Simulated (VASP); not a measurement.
**From an unnamed-code input to VASP: TlI (strained zincblende)**

Unnamed-code input

```yaml
crystal:
  lattice:
    - [0.0, 3.9433031815, 3.9433031815]
    - [4.121146155, 0.0, 3.9433031815]
    - [4.121146155, 3.9433031815, 0.0]
  atoms:
    - { symbol: Tl, position: [0.0, 0.0, 0.0] }
    - { symbol: I, position: [0.25, 0.25, 0.25] }
kpoints:
  mp_grid: { grid: [6, 6, 6] }
  band_path:
    path:
      - [0.0, 0.0, 0.0]
      - [-0.5, -0.5, 0.0]
      - [-0.375, -0.375, 0.25]
      - [-0.375, 0.0, 0.375]
      - [0.0, 0.0, 0.5]
      - [-0.5, -0.25, 0.25]
      - [0.229167, -0.5, -0.270833]
      - [0.5, 0.0, 0.5]
    npoints: 1
hamiltonian:
  xc: pbe
scf:
  occupations: { method: fermi_dirac, width: 0.02 }
  n_extra_bands: 4
output:
  forces: true
  stress: true
  eigenvalues: true
```

Task: Write VASP inputs for this cell and level of theory.

Result: 

INCAR

```
ISMEAR = -1
GGA = PE
NELM = 120
LCHARG = .FALSE.
ISIF = 2
EDIFF = 1E-7
LASPH = .TRUE.
LWAVE = .FALSE.
NSW = 0
PREC = Accurate
IBRION = -1
SIGMA = 0.02
NBANDS = 17
ENCUT = 520
LREAL = .FALSE.
```

KPOINTS

```
KPOINTS created by Atomic Simulation Environment
0
Gamma
6 6 6
0 0 0
```

KPOINTS_OPT

```
special points
8
Reciprocal
0.0000000000 0.0000000000 0.0000000000 1
-0.5000000000 -0.5000000000 0.0000000000 1
-0.3750000000 -0.3750000000 0.2500000000 1
-0.3750000000 0.0000000000 0.3750000000 1
0.0000000000 0.0000000000 0.5000000000 1
-0.5000000000 -0.2500000000 0.2500000000 1
0.2291670000 -0.5000000000 -0.2708330000 1
0.5000000000 0.0000000000 0.5000000000 1
```

POSCAR

```
Tl I
 1.0000000000000000
     0.0000000000000000    3.9433031815000001    3.9433031815000001
     4.1211461549999999    0.0000000000000000    3.9433031815000001
     4.1211461549999999    3.9433031815000001    0.0000000000000000
 Tl  I
   1   1
Cartesian
  0.0000000000000000  0.0000000000000000  0.0000000000000000
  2.0605730775000000  1.9716515907500001  1.9716515907500001
```

VASP ran with the recommended PBE PAW datasets (20 valence electrons in the cell). Other inputs would serve too.

|  | unnamed code | VASP |
| --- | --- | --- |
| gap between bands v and c | 2.67 eV | 2.67 eV |
| least direct gap | 2.83 eV | 2.83 eV |
| pressure | -0.2 GPa | -0.2 GPa |

Each program uses its own PAW datasets. VASP's cell holds 20 valence electrons and the unnamed code's 30. The unnamed code's stress includes a Pulay correction; VASP's doesn't.

Time and hardware: the PBE single point behind this (2 atoms in its input) took 72 s on one MPI rank of Intel Xeon Platinum 8488C. The command was `mpirun -np 1 vasp_std`. The host was shared with other jobs.
